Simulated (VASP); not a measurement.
Consider the following.

```yaml
crystal:
  lattice:
    - [-0.02099, 2.79853, 2.79853]
    - [2.79853, -0.02099, 2.79853]
    - [2.77754, 2.77754, 0.00000]
  atoms:
    - { symbol: Ag, position: [0.00000, 0.00000, 0.00000] }
    - { symbol: Cl, position: [0.50000, 0.50000, 0.50000] }
```

Calculation: PBE GGA, VASP's PBE PAW potentials (set 64) (plane waves; VASP). Settings: 480 eV cut-off, 8×8×8 Γ-centred mesh, Gaussian smearing of 0.050 eV, potentials Ag Cl.

### Question
What does the run give for the energy per atom (σ→0)?

### Answer

```json
{
  "energy per atom (σ→0)": "-2.700 eV/atom"
}
```

The compound is AgCl in the rock salt structure. This cell was strained or had an atom moved on purpose.
